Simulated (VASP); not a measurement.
All values below come from PBEsol GGA, VASP's PBE PAW potentials (set 64) (plane waves; VASP).

VASP input:

File POSCAR:
```
C
1.0
  3.5918037591   0.0000000000   0.0000000000
  0.0000000000   2.5403190523   0.0000000000
  0.0000000000   0.0000000000   2.5099659347
C
4
direct
  0.9998632842   0.0000000000   0.0000000000
  0.2501367158   0.0000000000   0.5000000000
  0.4998632842   0.5000000000   0.5000000000
  0.7501367158   0.5000000000   0.0000000000
```

**INCAR**
```
SYSTEM = C
PREC = Accurate; ENCUT = 620; LREAL = F
LASPH = T
EDIFF = 1E-6; NELM = 100; ALGO = Normal
ISMEAR = 0; SIGMA = 0.05
GGA = PS
IBRION = 2; NSW = 30; ISIF = 3
EDIFFG = -0.01
LWAVE = F; LCHARG = F
LATTICE_CONSTRAINTS = .FALSE. .FALSE. .TRUE.
```

File KPOINTS:
```
Automatic mesh
0
Gamma
6 9 9
0 0 0
```

POTCAR, in this order: C (PBE.64 set). Program: vasp_std.

The resulting files:

### OSZICAR
```
       N       E                     dE             d eps       ncg     rms          rms(c)
DAV:   1     0.357280391108E+02    0.35728E+02   -0.98393E+03  2400   0.151E+03
DAV:   2    -0.371714164381E+02   -0.72899E+02   -0.66825E+02  3448   0.227E+02
DAV:   3    -0.397543216514E+02   -0.25829E+01   -0.25650E+01  3084   0.409E+01
DAV:   4    -0.397806915259E+02   -0.26370E-01   -0.26288E-01  2996   0.438E+00
DAV:   5    -0.397812031157E+02   -0.51159E-03   -0.51146E-03  2964   0.542E-01    0.776E+00
DAV:   6    -0.388266235366E+02    0.95458E+00   -0.63003E-01  2656   0.626E+00    0.458E+00
DAV:   7    -0.384932811231E+02    0.33334E+00   -0.72280E-01  2748   0.687E+00    0.931E-01
DAV:   8    -0.384939641610E+02   -0.68304E-03   -0.13156E-02  2988   0.978E-01    0.360E-02
DAV:   9    -0.384940025288E+02   -0.38368E-04   -0.11475E-04  2896   0.104E-01    0.232E-02
DAV:  10    -0.384940193342E+02   -0.16805E-04   -0.11896E-05  2944   0.363E-02    0.310E-03
DAV:  11    -0.384940189562E+02    0.37809E-06   -0.47346E-07  2100   0.585E-03
   1 F= -.38494019E+02 E0= -.38494019E+02  d E =-.384940E+02
```

OUTCAR:
```
------------------------ aborting loop because EDIFF is reached ----------------------------------------
  FORCE on cell =-STRESS in cart. coord.  units (eV):
  Direction    XX          YY          ZZ          XY          YZ          ZX
  --------------------------------------------------------------------------------------
  Total       -1.7269762     -1.9078826     -0.0028178      0.0000000      0.0000000      0.0000000
  in kB     -120.8170505   -133.4730328     -0.1971279      0.0000000      0.0000000      0.0000000
  external PRESSURE =     -84.8290704 kB  Pullay stress =       0.0000000 kB
  volume of cell :       22.90
      direct lattice vectors                 reciprocal lattice vectors
     3.591803759  0.000000000  0.000000000     0.278411647  0.000000000  0.000000000
     0.000000000  2.540319052  0.000000000     0.000000000  0.393651340  0.000000000
     0.000000000  0.000000000  2.509965935     0.000000000  0.000000000  0.398411782
 POSITION                                       TOTAL-FORCE (eV/Angst)
 -----------------------------------------------------------------------------------
      3.59131      0.00000      0.00000         0.000296      0.000000      0.000000
      0.89844      0.00000      1.25498        -0.000296     -0.000000     -0.000000
      1.79541      1.27016      1.25498         0.000296      0.000000      0.000000
      2.69434      1.27016      0.00000        -0.000296     -0.000000     -0.000000
 -----------------------------------------------------------------------------------
    total drift:                               -0.000000     -0.000000     -0.000000
  FREE ENERGIE OF THE ION-ELECTRON SYSTEM (eV)
  ---------------------------------------------------
  free  energy   TOTEN  =       -38.4940189562 eV

  energy  without entropy=      -38.4940189562  energy(sigma->0) =      -38.49401896

 reached required accuracy - stopping structural energy minimisation
```
(Selected blocks of OUTCAR.)

The compound is C in the diamond structure. This cell is a film held at an in-plane strain of +1 % and +1 %.
